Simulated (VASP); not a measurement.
Consider the following.

```xyz
1
Lattice="-2.2441 2.2441 2.2441 2.2441 -2.2441 2.2441 2.2441 2.2441 -2.2441" Properties=species:S:1:pos:R:3 pbc="T T T"
Ba     0.0000     0.0000     0.0000
```

The numbers are results of PBE GGA, VASP's PBE PAW potentials (set 64) (plane waves; VASP), not measurements. Numerical set-up: 500 eV cut-off, 11×11×11 Γ-centred mesh, first-order Methfessel-Paxton smearing of 0.10 eV, potentials Ba_sv.

Energy and stress use the plane-wave basis of the starting cell.

Q: The ions, cell shape and volume at an external pressure of 10.0 GPa are relaxed. What does this cell relax into?

A: 
```xyz
1
Lattice="-2.1011 2.1011 2.1011 2.1011 -2.1011 2.1011 2.1011 2.1011 -2.1011" Properties=species:S:1:pos:R:3 pbc="T T T"
Ba     0.0000     0.0000     0.0000
```
Space group Im-3m (229), at a tolerance of 0.03 Å.

Q: How do energy and volume change from the first to the last step?

A: The energy (σ→0) changes by +363.4 meV/atom and the volume by -17.9 %, in 3 ionic steps.

```csv
step,E(σ→0) (eV),max force (eV/Å),pressure (GPa),volume (Å³)
1,-1.6787,0.000,5.00,45.20
2,-1.2818,0.000,10.50,36.58
3,-1.3153,0.000,10.02,37.10
```

The compound is Ba in the bcc structure. This run relaxes it under an external pressure of 10 GPa. Symmetry was kept, so distortions that lower it aren't found. Real barium is hcp at this pressure, so the bcc cell here is not the stable phase. Whether it is even metastable wasn't tested.
